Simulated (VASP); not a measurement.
Method: PBE GGA, VASP's PBE PAW potentials (set 64) (plane waves; VASP).

Gaps are without spin-orbit coupling.

**Question.** Order these relaxed crystals by band gap, smallest first: Mg2Si, Fm-3m (225); MoSe2, P6_3/mmc (194); HfO2, Fm-3m (225); MgTe, P6_3mc (186).

**Answer.** Mg2Si, Fm-3m (225) (0.21 eV), MoSe2, P6_3/mmc (194) (1.18 eV), MgTe, P6_3mc (186) (2.36 eV), HfO2, Fm-3m (225) (3.80 eV)

PBE without a dispersion correction leaves the layers of MoSe2 too far apart (c = 14.04 Å), which widens its gap.
